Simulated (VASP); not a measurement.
Level of theory: PBE GGA, VASP's PBE PAW potentials (set 64) (plane waves; VASP).

VASP ran on this input.

### INCAR
```
ISMEAR = 1   # Methfessel-Paxton
ISIF = 3
NELM = 100   # most electronic steps
PREC = Accurate
EDIFF = 1E-6   # SCF stop (eV)
EDIFFG = -0.02
ENCUT = 500   # plane-wave cut-off (eV)
SIGMA = 0.1
ALGO = Normal   # blocked Davidson
LASPH = .TRUE.   # aspherical one-centre terms
IBRION = 2   # conjugate gradients
PSTRESS = 300   # kbar
GGA = PE   # PBE
NSW = 40   # most ionic steps
LREAL = .FALSE.
SYSTEM = K
LCHARG = .FALSE.
LWAVE = .FALSE.
```

### KPOINTS
```
Automatic mesh
0
Gamma
14 14 14
0 0 0
```

File POSCAR:
```
K
1
   -1.7818811597     1.7818811597     1.7818811597
    1.7818811597    -1.7818811597     1.7818811597
    1.7818811597     1.7818811597    -1.7818811597
K
1
Direct
  0.0000000000   0.0000000000   0.0000000000
```

POTCAR, in this order: K_sv (PBE.64 set). Program: vasp_std.

Output

OSZICAR:
```
       N       E                     dE             d eps       ncg     rms          rms(c)
DAV:   1     0.509147208768E+02    0.50915E+02   -0.47195E+03  1664   0.101E+03
DAV:   2     0.192477980544E+01   -0.48990E+02   -0.48731E+02  1824   0.239E+02
DAV:   3     0.113466781706E+01   -0.79011E+00   -0.77481E+00  2576   0.300E+01
DAV:   4     0.112119652318E+01   -0.13471E-01   -0.12829E-01  2200   0.246E+00
DAV:   5     0.112108142513E+01   -0.11510E-03   -0.11504E-03  2736   0.152E-01    0.602E+00
DAV:   6     0.112492987417E+01    0.38484E-02   -0.43391E-02  2120   0.234E+00    0.402E+00
DAV:   7     0.111470239326E+01   -0.10227E-01   -0.45003E-02  2688   0.230E+00    0.717E-01
DAV:   8     0.111575157753E+01    0.10492E-02   -0.61118E-03  1744   0.904E-01    0.167E-01
DAV:   9     0.111575948559E+01    0.79081E-05   -0.21887E-04  2696   0.161E-01    0.920E-02
DAV:  10     0.111574945724E+01   -0.10028E-04   -0.57813E-06  1992   0.304E-02    0.176E-02
DAV:  11     0.111574971741E+01    0.26016E-06   -0.28662E-07  1360   0.692E-03
   1 F= 0.53532220E+01 E0= 0.53533402E+01  d E =0.535322E+01
       N       E                     dE             d eps       ncg     rms          rms(c)
DAV:   1     0.114743893261E+01    0.31689E-01   -0.14980E-01  1976   0.466E+00    0.662E-01
DAV:   2     0.115264465452E+01    0.52057E-02   -0.12235E-02  1936   0.131E+00    0.197E-01
DAV:   3     0.115358807949E+01    0.94342E-03   -0.51208E-03  2336   0.639E-01    0.147E-01
DAV:   4     0.115344612353E+01   -0.14196E-03   -0.15689E-04  2648   0.121E-01    0.472E-02
DAV:   5     0.115337683427E+01   -0.69289E-04   -0.16428E-04  2288   0.794E-02    0.176E-02
DAV:   6     0.115337396233E+01   -0.28719E-05   -0.24645E-06  1816   0.176E-02    0.168E-03
DAV:   7     0.115337423879E+01    0.27646E-06   -0.25804E-07   864   0.343E-03
   2 F= 0.53528907E+01 E0= 0.53529950E+01  d E =-.331322E-03
```

**OUTCAR**
```
------------------------ aborting loop because EDIFF is reached ----------------------------------------
  FORCE on cell =-STRESS in cart. coord.  units (eV):
  Direction    XX          YY          ZZ          XY          YZ          ZX
  --------------------------------------------------------------------------------------
  Total        4.1856286      4.1856286      4.1856286      0.0000000     -0.0000000      0.0000000
  in kB      299.0078943    299.0078943    299.0078943      0.0000000     -0.0000000      0.0000000
  external PRESSURE =      -0.9921057 kB  Pullay stress =     300.0000000 kB
  volume of cell :       22.43
      direct lattice vectors                 reciprocal lattice vectors
    -1.776544980  1.776544980  1.776544980     0.000000000  0.281445168  0.281445168
     1.776544980 -1.776544980  1.776544980     0.281445168  0.000000000  0.281445168
     1.776544980  1.776544980 -1.776544980     0.281445168  0.281445168  0.000000000
 POSITION                                       TOTAL-FORCE (eV/Angst)
 -----------------------------------------------------------------------------------
     -1.77654      1.77654      1.77654         0.000000      0.000000     -0.000000
 -----------------------------------------------------------------------------------
    total drift:                               -0.000000     -0.000000      0.000000
  FREE ENERGIE OF THE ION-ELECTRON SYSTEM (eV)
  ---------------------------------------------------
  free  energy   TOTEN  =         1.1533742388 eV

  energy  without entropy=        1.1536872228  energy(sigma->0) =        1.15347857
  enthalpy is  TOTEN    =         5.3528906882 eV   P V=        4.1995164494

 reached required accuracy - stopping structural energy minimisation
```
(Selected blocks of OUTCAR.)

File CONTCAR:
```
K
   1.00000000000000
    -1.7765449796194046    1.7765449796194048    1.7765449796194046
     1.7765449796194046   -1.7765449796194048    1.7765449796194046
     1.7765449796194046    1.7765449796194048   -1.7765449796194046
  K
     1
Direct
     1.0000000000000000    0.0000000000000000    0.0000000000000000
```

The compound is K in the bcc structure. This run relaxes it under an external pressure of 30 GPa. Real potassium leaves bcc for other structures well below that pressure, so the compressed cell is hypothetical. Symmetry was kept, so distortions that lower it aren't found.
